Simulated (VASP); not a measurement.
**A slab model of Bi2Se3 quintuple layer monolayer**

How does Bi2Se3 quintuple layer monolayer behave as a surface?

Method: PBE with D3(BJ); plane waves and PAW (Se, Bi), in VASP 6.6.1.

This is a report of a sequence of runs, with most program output left out.

**1. The starting structure**

The cell holds 5 atoms: 3 Se and 2 Bi. Its edges and angles: a = 4.190 Å, b = 4.190 Å, c = 25.200 Å, α = 90.0°, β = 90.0°, γ = 120.0°. Vacuum lies along c.

Structure file:

```cif
data_structure
_symmetry_space_group_name_H-M 'P 1'
_symmetry_Int_Tables_number 1
_cell_length_a 4.1900
_cell_length_b 4.1900
_cell_length_c 25.2000
_cell_angle_alpha 90.000
_cell_angle_beta 90.000
_cell_angle_gamma 120.000
_cell_volume 383.14
loop_
_atom_site_label
_atom_site_type_symbol
_atom_site_fract_x
_atom_site_fract_y
_atom_site_fract_z
_atom_site_occupancy
Se1 Se 0.33333 0.66667 0.35714 1
Se2 Se 0.00000 0.00000 0.50000 1
Se3 Se 0.66667 0.33333 0.64286 1
Bi4 Bi 0.66667 0.33333 0.42262 1
Bi5 Bi 0.33333 0.66667 0.57738 1
```

**2. Relaxing the slab**

The sheet's cell relaxes in its plane with the atoms, while the vacuum is kept.

INCAR

```
SYSTEM = Bi2Se3
PREC = Normal
ENCUT = 400
EDIFF = 1E-05
NELM = 120
ISMEAR = -1
SIGMA = 0.05
LREAL = .FALSE.
ALGO = Fast
GGA = PE
IVDW = 12
NBANDS = 20
LORBIT = 11
LWAVE = .FALSE.
LCHARG = .FALSE.
KPAR = 2
LASPH = .TRUE.
IBRION = 2
NSW = 40
ISIF = 3
EDIFFG = -0.02
POTIM = 0.4
IDIPOL = 3
LDIPOL = .TRUE.
DIPOL = 0.5 0.5 0.5
LATTICE_CONSTRAINTS = .TRUE. .TRUE. .FALSE.
```

POSCAR

```
Bi2Se3
1.0
    4.1900000000      0.0000000000      0.0000000000
   -2.0950000000      3.6286464419      0.0000000000
    0.0000000000      0.0000000000     25.2000000000
Se Bi
3 2
Direct
    0.3333333333      0.6666666667      0.3571428571
    0.0000000000      0.0000000000      0.5000000000
    0.6666666667      0.3333333333      0.6428571429
    0.6666666667      0.3333333333      0.4226190476
    0.3333333333      0.6666666667      0.5773809524
```

KPOINTS

```
Automatic mesh
0
Gamma
12 12 1
0 0 0
```

The projector-augmented-wave data sets are Se and Bi (PBE family, release 64).

Started as:

```console
mpirun -np 2 vasp_std
```

Run time: 3.1 min. Hardware: 2 MPI ranks of Intel Xeon Platinum 8488C (Sapphire Rapids), shared host; peak memory 0.58 GiB; 6.2 min of CPU time.

The gap is read on the k-mesh alone, so it is an upper bound where the band edges lie off the mesh. The data set Bi keeps the semicore shell frozen, which is cheaper and a little less accurate. The run keeps the 12 symmetry operations of its start, so it cannot find a distortion of lower symmetry.

The steps of the relaxation:

```csv
step,energy less that of the first step (eV),largest force (eV/Å),pressure (GPa),volume (Å³)
1,0.0000,0.6538,-1.24,383.14
2,-0.0913,0.0884,-0.07,366.11
3,-0.0913,0.0940,-0.06,366.23
4,-0.0913,0.1062,-0.09,366.56
5,-0.0921,0.0886,-0.09,367.07
6,-0.0936,0.0807,-0.11,368.61
7,-0.0924,0.1985,-0.13,371.69
8,-0.0938,0.1143,-0.12,369.47
9,-0.0946,0.1057,-0.09,369.49
10,-0.0963,0.0794,-0.04,369.57
11,-0.0973,0.0362,0.08,369.73
12,-0.0972,0.0529,-0.03,372.05
13,-0.0976,0.0102,0.02,370.77
```

```csv
cell as run,before,after,change
a (Å),4.190,4.122,-1.6 %
b (Å),4.190,4.122,-1.6 %
```

The atoms that moved most (Å, along periodic axes as changes of fractional coordinates times the final cell, across vacuum about the mean position):

```csv
atom,dx,dy,dz,length
Se1,0.000,0.000,0.086,0.086
Se3,0.000,0.000,-0.086,0.086
Bi4,0.000,0.000,0.018,0.018
Bi5,0.000,0.000,-0.018,0.018
```

Final coordinates:

```xyz
5
Lattice="4.1218 0.0000 0.0000 -2.0609 3.5696 0.0000 0.0000 0.0000 25.2000" Properties=species:S:1:pos:R:3
Se    0.0000    2.3797    9.0862
Se    0.0000    0.0000   12.6000
Se    2.0609    1.1899   16.1138
Bi    2.0609    1.1899   10.6684
Bi    0.0000    2.3797   14.5316
```

This step gave:

```
electronic cycles              : 79
electrons                      : 28
free energy (TOTEN)            : -21.80 eV
Fermi energy                   : -1.657 eV
metallic                       : no
dipole moment                  : 0, 0, 0 e·Å
gap on the k-mesh              : 0.9344 eV
least direct gap on the k-mesh : 1.299 eV
```

The run ended after 13 ionic steps, 0.098 eV below its first step, once forces and stress met EDIFFG = -0.02.

**3. Vacuum level and density of states**

A static run writes the electrostatic potential without exchange and correlation (LVHAR), which is flat in the vacuum and gives the level to count from. The dipole correction cancels the field that unlike faces would set up across the vacuum.

INCAR

```
SYSTEM = Bi2Se3
PREC = Normal
ENCUT = 300
EDIFF = 1E-06
NELM = 120
ISMEAR = -1
SIGMA = 0.05
LREAL = .FALSE.
ALGO = Fast
GGA = PE
IVDW = 12
NBANDS = 29
LORBIT = 11
LWAVE = .FALSE.
LCHARG = .TRUE.
LASPH = .TRUE.
IDIPOL = 3
LDIPOL = .TRUE.
DIPOL = 0.5 0.5 0.5
LVHAR = .TRUE.
LVACPOTAV = .TRUE.
LELF = .TRUE.
NEDOS = 1500
```

POSCAR

```
Bi2Se3
1.0
    4.1217974546      0.0000000000      0.0000000000
   -2.0608987273      3.5695813050      0.0000000000
    0.0000000000      0.0000000000     25.2000000000
Se Bi
3 2
Direct
    0.3333333333      0.6666666667      0.3605646895
    0.0000000000      0.0000000000      0.5000000000
    0.6666666667      0.3333333333      0.6394353105
    0.6666666667      0.3333333333      0.4233509058
    0.3333333333      0.6666666667      0.5766490942
```

KPOINTS is that of step 2.

Started as:

```console
mpirun -np 2 vasp_std
```

It took 38 s on 2 MPI ranks; peak memory 0.37 GiB.

This step gave:

```
electronic cycles                                 : 18
vacuum levels                                     : 3.739, 3.739 eV
ionisation potentials of the upper and lower face : 5.942, 5.942 eV
electron affinities of the upper and lower face   : 5.008, 5.008 eV
```

The density of states has structure finer than the step of the table below, so its rows give means over 0.5 eV, whole bins alone (the curve runs from -12.0 to 8.89 eV). Peaks (eV: height): total -11.80: 7.81, 7.60: 6.65, 8.20: 7.52, 8.54: 6.93; Se s -11.80: 5.36, -9.47: 0.749; Se p -3.18: 1.51, -2.14: 1.91, -1.11: 2.93, -0.33: 2.71; Se d 6.48: 0.197, 6.82: 0.175, 7.51: 0.279, 8.20: 0.361; Bi s -10.16: 2.29, -9.82: 2.14, -9.47: 1.92, -0.25: 0.488.

Means over bins of 0.086 eV. Density of states against energy, zero at the valence-band top; means over each step; values in states/eV/cell:

```csv
energy (eV),total,Se s,Se p,Se d,Bi s,Bi p,Bi d
-11.5,1.55,1.08,0.00340,1.0e-4,0.0328,0.0344,0.00951
-11.0,1.4e-4,8.1e-5,0,0,1.3e-5,0,0
-10.5,0.423,0.0263,0.0121,0.00109,0.319,0.00150,2.9e-4
-10.0,2.87,0.363,0.0742,0.00750,1.99,0.0168,0.00354
-9.5,2.72,0.611,0.0614,0.00558,1.62,0.0204,0.00474
-9.0,1.10,0.305,0.0254,0.00129,0.600,0.0110,0.00109
-8.5,0.618,0.198,0.0116,4.4e-4,0.331,0.00378,2.0e-4
-8.0,0.281,0.0981,0.00466,1.4e-5,0.146,5.9e-4,1.1e-4
-7.5,6.8e-4,2.4e-4,0,0,3.4e-4,0,0
-7.0,0,0,0,0,0,0,0
-6.5,0,0,0,0,0,0,0
-6.0,0,0,0,0,0,0,0
-5.5,0,0,0,0,0,0,0
-5.0,0.0597,8.3e-4,0.0143,6.2e-5,0,0.0159,8.2e-5
-4.5,1.64,0.0188,0.403,0.00305,9.7e-4,0.439,0.00566
-4.0,1.70,0.0119,0.445,0.00463,0.00532,0.450,0.00886
-3.5,2.73,0.0231,0.767,0.00888,0.0157,0.705,0.0175
-3.0,4.50,0.0733,1.31,0.0161,0.0330,1.11,0.0367
-2.5,4.29,0.0552,1.37,0.0164,0.0293,1.02,0.0394
-2.0,4.94,0.0580,1.72,0.0201,0.0313,1.09,0.0582
-1.5,3.41,0.0324,1.35,0.0120,0.0286,0.592,0.0562
-1.0,5.43,0.0187,2.65,0.00724,0.0564,0.222,0.191
-0.5,4.83,0.00856,2.31,0.00708,0.298,0.110,0.124
0.0,2.55,0.00572,1.23,0.00273,0.230,0.0457,0.0418
0.5,0.00954,1.3e-4,0.00407,9.8e-6,7.6e-4,5.7e-4,8.6e-5
1.0,0.0479,0.00483,0.00284,6.0e-4,4.3e-4,0.0195,1.4e-4
1.5,0.745,0.0504,0.0962,0.0112,0.00618,0.274,0.00901
2.0,2.67,0.131,0.431,0.0436,0.0130,0.999,0.0408
2.5,4.53,0.125,0.848,0.0904,0.0182,1.75,0.0771
3.0,4.68,0.0514,0.965,0.113,0.0659,1.84,0.0542
3.5,2.36,0.0386,0.503,0.0436,0.00937,0.966,0.0143
4.0,3.70,0.0440,0.962,0.0699,0.00688,1.40,0.0182
4.5,3.63,0.0289,0.957,0.0913,0.00235,1.11,0.0903
5.0,3.01,0.0146,0.640,0.105,0.00314,0.782,0.165
5.5,2.08,0.00769,0.0657,0.0938,0.00310,0.0951,0.229
6.0,1.93,0.00862,0.0547,0.0629,0.00219,0.0501,0.151
6.5,4.24,0.0185,0.137,0.159,0.00259,0.129,0.393
7.0,3.87,0.0156,0.130,0.138,0.00349,0.116,0.328
7.5,5.40,0.0229,0.252,0.202,0.0107,0.135,0.445
8.0,6.51,0.0342,0.312,0.308,0.0232,0.154,0.617
8.5,6.03,0.0267,0.238,0.250,0.0250,0.149,0.455
```

Zero at the Fermi level. Table of planar average of the electrostatic potential by height:

```csv
height (Å),planar average of the electrostatic potential (eV)
0,5.40
1,5.40
2,5.40
3,5.40
4,5.40
5,5.40
6,5.39
7,5.32
8,3.97
9,-4.95
10,-6.14
11,-8.87
12,-2.49
13,-4.17
14,-6.68
15,-8.03
16,-5.40
17,2.82
18,5.26
19,5.39
20,5.40
21,5.40
22,5.40
23,5.40
24,5.40
25,5.40
```

Density of states in the PAW spheres, an atom over height of the layer and energy from the Fermi level.

Ten even steps from '_' (0.00 states/eV) to '@' (1.01 states/eV), each cell a mean:
```
__________
__________
..__..__..
##::##::##
**::@@::**
%%::@@::%%
++------++
**==--==**
**++--++**
==++==++==
==++==++==
::======::
..::::::..
..::::::..
__::::::__
__________
__________
__________
__________
__________
__________
__________
```
Columns: height of the layer (Å) from 9.1 to 16.1 (not evenly spaced); rows upwards: energy from the Fermi level (eV) from -7.9 to 0.5.

Electrostatic potential energy in the ca plane at fractional y = 0.333, with atoms of Se and Bi within 0.2 Å of it. With pseudopotentials it is smooth inside the atoms' cores, unlike the true potential.

Values in eV, 6 rows by 16 columns, each cell a mean:
```
  4   4   4   4   4   4   3   0 -21 -19   0   1   0  -4 -16   0
  4   4   4   4   4   4   3  -5 -44 -42  -3   2   1 -19 -39 -10
  4   4   4   4   4   4   3  -3 -41 -39  -2   2   1 -15 -41  -7
  4   4   4   4   4   4   3   0 -12 -11   0   1  -1  -2  -6   2
  4   4   4   4   4   4   2  -1   0   1  -1  -1  -6  -3   2   3
  4   4   4   4   4   4   2  -1  -1   0   0  -1  -5  -3   1   3
```
Columns run along c (16.0 Å, from fractional 0.07 to 0.71 of the cell; values clipped at the 3rd and 97th percentile), rows up along a (4.1 Å). Atoms in or near the plane, at fractional coordinates: Se at (0.64, 0.67), Bi at (0.42, 0.67).

Valence density in the ca plane at fractional y = 0.333, with atoms of Se and Bi within 0.2 Å of it. It is the smooth field of the valence electrons, not physical close to the nuclei.

Values in e/Å³, 6 rows by 16 columns, each cell a mean:
```
0.00 0.00 0.00 0.00 0.00 0.00 0.04 0.13 0.26 0.25 0.12 0.08 0.09 0.31 0.54 0.16
0.00 0.00 0.00 0.00 0.00 0.00 0.02 0.12 0.20 0.24 0.12 0.03 0.07 0.52 0.46 0.40
0.00 0.00 0.00 0.00 0.00 0.00 0.02 0.12 0.23 0.27 0.11 0.04 0.07 0.49 0.63 0.34
0.00 0.00 0.00 0.00 0.00 0.01 0.05 0.15 0.23 0.21 0.13 0.11 0.11 0.25 0.37 0.10
0.00 0.00 0.00 0.00 0.00 0.01 0.10 0.24 0.13 0.09 0.22 0.23 0.20 0.15 0.07 0.02
0.00 0.00 0.00 0.00 0.00 0.01 0.09 0.21 0.14 0.10 0.20 0.20 0.17 0.16 0.10 0.03
```
Columns run along c (16.0 Å, from fractional 0.07 to 0.71 of the cell), rows up along a (4.1 Å). Atoms in or near the plane, at fractional coordinates: Se at (0.64, 0.67), Bi at (0.42, 0.67).

ELF in the ca plane at fractional y = 0.333, with atoms of Se and Bi within 0.2 Å of it. It is the smooth field of the valence electrons, not physical close to the nuclei.

Ten even steps from '0' (0.00) to '9' (0.95), each cell a mean:
```
00000000000000001234445677632332111246788875
00000000000000000011247899862111001357888987
00000000000000000000258999984100001368768998
00000000000000000000258999984100001468757998
00000000000000000000248999983100001368878998
00000000000000000012236899852111001257889987
00000000000000001244544566433443212345677764
00000000000020013567664322235665334443344321
00000000000000024677775310146776445653110000
00000000000000024677775311146776435653211100
00000000000000013466664332234665323443455432
```
Columns run along c (16.0 Å, from fractional 0.07 to 0.71 of the cell), rows up along a (4.1 Å). Atoms in or near the plane, at fractional coordinates: Se at (0.64, 0.67), Bi at (0.42, 0.67).

The map of layer states is cut here 0.5 eV above the Fermi level, so it leaves out the states above that.

The vacuum level lies 5.94 eV above the highest filled level at the upper face; both faces agree, as the slab has next to no dipole.

The program found no field-free point at its default tolerance, but its printed level agrees with the flat part of the planar average.

**4. The slab in a field, field -0.1**

A field across the slab, with the atoms held, gives the electronic response: the dipole changes linearly with the field, and the energy has a linear term from the slab's own dipole and a quadratic one from its polarisability.

INCAR

```
SYSTEM = Bi2Se3
PREC = Normal
ENCUT = 300
EDIFF = 1E-06
NELM = 120
ISMEAR = -1
SIGMA = 0.05
LREAL = .FALSE.
ALGO = Fast
GGA = PE
IVDW = 12
NBANDS = 20
LORBIT = 11
LWAVE = .FALSE.
LCHARG = .FALSE.
KPAR = 2
LASPH = .TRUE.
IDIPOL = 3
LDIPOL = .TRUE.
DIPOL = 0.5 0.5 0.5
EFIELD = -0.1
LVHAR = .TRUE.
```

POSCAR is that of step 3.

KPOINTS is that of step 3.

Started as:

```console
mpirun -np 2 vasp_std
```

It took 43 s on 2 MPI ranks; peak memory 0.42 GiB.

Numbers from this step:

| Property | Result |
| --- | --- |
| electronic cycles | 22 |
| dipole moment | 0, 0, -0.07263 e·Å |
| gap on the k-mesh | 0.9342 eV |
| least direct gap on the k-mesh | 1.298 eV |

Zero at the Fermi level. The planar average of the electrostatic potential by height:

```csv
height (Å),planar average of the electrostatic potential (eV)
0,5.40
1,4.68
2,4.78
3,4.88
4,4.98
5,5.08
6,5.18
7,5.21
8,3.93
9,-4.97
10,-6.15
11,-8.87
12,-2.49
13,-4.17
14,-6.68
15,-8.02
16,-5.39
17,2.85
18,5.36
19,5.58
20,5.69
21,5.79
22,5.89
23,5.99
24,6.09
25,5.88
```

VASP counts the dipole in electrons times Å, so a positive number points the physical dipole along −c. A positive EFIELD is likewise a physical field along −c.

Energy at zero smearing: -21.79949 eV.

**5. The slab in a field, field 0.1**

INCAR, as its differences from that of step 4:

```diff
@@ -20,3 +20,3 @@
 DIPOL = 0.5 0.5 0.5
-EFIELD = -0.1
+EFIELD = 0.1
 LVHAR = .TRUE.
```

POSCAR is that of step 4.

KPOINTS is that of step 4.

Started as:

```console
mpirun -np 2 vasp_std
```

Run time: 29 s. Hardware: 2 MPI ranks; peak memory 0.42 GiB; 56 s of CPU time.

Numbers from this step:

```
electronic cycles : 20
dipole moment     : 0, 0, 0.0725 e·Å
```

Zero at the Fermi level. Planar average of the electrostatic potential against height:

height (Å), planar average of the electrostatic potential (eV) and a bar from the least value:
```
        0        5.4 #############################
        1        6.1 ##############################
        2        6.0 ##############################
        3        5.9 ##############################
        4        5.8 #############################
        5        5.7 #############################
        6        5.6 #############################
        7        5.4 #############################
        8        4.0 ##########################
        9       -4.9 ########
       10       -6.1 #####
       11       -8.9 
       12       -2.5 #############
       13       -4.2 #########
       14       -6.7 ####
       15       -8.0 ##
       16       -5.4 #######
       17        2.8 #######################
       18        5.2 ############################
       19        5.2 ############################
       20        5.1 ############################
       21        5.0 ############################
       22        4.9 ############################
       23        4.8 ###########################
       24        4.7 ###########################
       25        4.9 ############################
```

Energy at zero smearing: -21.79949 eV.

**6. Putting the energies together**

This step: slab, PBE + D3(BJ); plane waves and PAW (VASP 6.6.1).

This step runs nothing: it gathers the runs above.

Numbers from this step:

| Quantity | Value |
| --- | --- |
| polarisability per area of the slab or monolayer | 0.7102 Å |
| ionisation potential at the upper face | 5.942 eV |

VASP counts both for electrons: a positive EFIELD is a field along -c, and a positive dipole, in electrons times A, points along -c. Field, by row:

```csv
EFIELD (eV/Å),dipole along z (e Å),energy change (eV)
-0.1,-0.07263,-0.003632
0,0,0
0.1,0.0725,-0.003631
```

The polarisability is the slope of the dipole against the field, as a volume for each unit of area.

**7. What came out**

```yaml
ionisation_potential_of_the_clean_slab: 5.94 eV
polarisability_per_area_of_the_slab_or_monolayer: 0.710 Å
```

What this shows: The ionisation potential is 5.94 eV at both faces. The atom that ends on top (Se) moved inwards by 0.09 Å, counted from the mean of all atoms. Semilocal band edges put the ionisation potential too low and the gap too small. Spin-orbit coupling is left out, which matters for the heavy elements here. The slab has a gap, so the level below the vacuum is counted from the highest filled level.

[Lines on the potential files, build, host, timing and source positions are cut from VASP's logs without a mark.]

[Logs are printed without paths, hosts, clocks, repeated set-up lines and the standing remarks that a program may print on its own settings, such as how far it seeks lower states.]

[Hosts, paths, dates, database ids (printed as entryN), source tags and the programs' standing remarks are cut or masked in the printed files.]

[Runs that stopped without an error message from VASP are left out.]

[In band tables of VASP the shares of atoms and orbitals are scaled to a sum of 1 inside the atoms' spheres.]
